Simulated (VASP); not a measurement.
Output of a VASP run:

File OSZICAR:
```
       N       E                     dE             d eps       ncg     rms          rms(c)
DAV:   1     0.384449294951E+03    0.38445E+03   -0.19834E+04  1578   0.215E+03
DAV:   2     0.181098937014E+02   -0.36634E+03   -0.35779E+03  1358   0.571E+02
DAV:   3    -0.420120116660E+02   -0.60122E+02   -0.58963E+02  1558   0.147E+02
DAV:   4    -0.449603945969E+02   -0.29484E+01   -0.29048E+01  1624   0.362E+01
DAV:   5    -0.450403255937E+02   -0.79931E-01   -0.79736E-01  1710   0.580E+00    0.122E+01
DAV:   6    -0.447643159294E+02    0.27601E+00   -0.42234E-01  1798   0.418E+00    0.706E+00
DAV:   7    -0.446863375826E+02    0.77978E-01   -0.29322E-01  1580   0.247E+00    0.891E-01
DAV:   8    -0.446834552676E+02    0.28823E-02   -0.41642E-02  1676   0.143E+00    0.388E-01
DAV:   9    -0.446834912139E+02   -0.35946E-04   -0.34775E-03  1632   0.275E-01    0.161E-01
DAV:  10    -0.446834946045E+02   -0.33906E-05   -0.31715E-04  1712   0.104E-01    0.647E-02
DAV:  11    -0.446835067845E+02   -0.12180E-04   -0.38308E-05  1686   0.464E-02    0.141E-02
DAV:  12    -0.446835069621E+02   -0.17761E-06   -0.57093E-06  1448   0.123E-02
   1 F= -.44683507E+02 E0= -.44629161E+02  d E =-.108692E+00
```

OUTCAR:
```
------------------------ aborting loop because EDIFF is reached ----------------------------------------
  FORCE on cell =-STRESS in cart. coord.  units (eV):
  Direction    XX          YY          ZZ          XY          YZ          ZX
  --------------------------------------------------------------------------------------
  Total       -0.0973575     -0.0973575     -1.6973687      0.0000000      0.0000002      0.0000000
  in kB       -1.0773590     -1.0773580    -18.7830885      0.0000000      0.0000018      0.0000000
  external PRESSURE =      -6.9792685 kB  Pullay stress =       0.0000000 kB
  volume of cell :      144.78
      direct lattice vectors                 reciprocal lattice vectors
     3.498071000  2.019611000  3.415640000     0.142935921  0.082524129  0.097590308
    -3.498071000  2.019611000  3.415640000    -0.142935921  0.082524129  0.097590308
     0.000000000 -4.039223000  3.415640000     0.000000000 -0.165048258  0.097590284
  FREE ENERGIE OF THE ION-ELECTRON SYSTEM (eV)
  ---------------------------------------------------
  free  energy   TOTEN  =       -44.6835069621 eV

  energy  without entropy=      -44.5748147752  energy(sigma->0) =      -44.62916087
```
(Selected blocks of OUTCAR.)

### POSCAR
```
GeP3
1
    3.4980710000     2.0196110000     3.4156400000
   -3.4980710000     2.0196110000     3.4156400000
    0.0000000000    -4.0392230000     3.4156400000
Ge P
2 6
Direct
  0.7365300000   0.7365300000   0.7365300000
  0.2634700000   0.2634700000   0.2634700000
  0.2106850000   0.2106850000   0.7317700000
  0.7893150000   0.7893150000   0.2682300000
  0.7317700000   0.2106850000   0.2106850000
  0.2682300000   0.7893150000   0.7893150000
  0.2106850000   0.7317700000   0.2106850000
  0.7893150000   0.2682300000   0.7893150000
```

Write an INCAR and KPOINTS that could have produced this output.

Several could match; the one computed here: the input of the run itself, PBEsol GGA, plane waves, VASP's PBE PAW potentials (set 64).

**KPOINTS**
```
K-points
0
gamma
5 5 5
0 0 0
```

**INCAR**
```
SYSTEM = GeP3
PREC = Accurate
ENCUT = 300
EDIFF = 1E-6
NELM = 100
ALGO = Normal
LREAL = .FALSE.
LASPH = .TRUE.
ISMEAR = -1
SIGMA = 0.136
GGA = PS
LMAXMIX = 4
LWAVE = .FALSE.
LCHARG = .FALSE.
ISIF = 2
```

POTCAR, in this order: Ge_d P (PBE.64 set). Program: vasp_std.

At this cut-off the stress carries a Pulay error, which pulls relaxed volumes low.

The structure comes from a computed database's GeP3 entry (R-3m); how it stands against other phases isn't given here. The cell was not relaxed at this level, and its volume differs by -5.9 % from the start's.
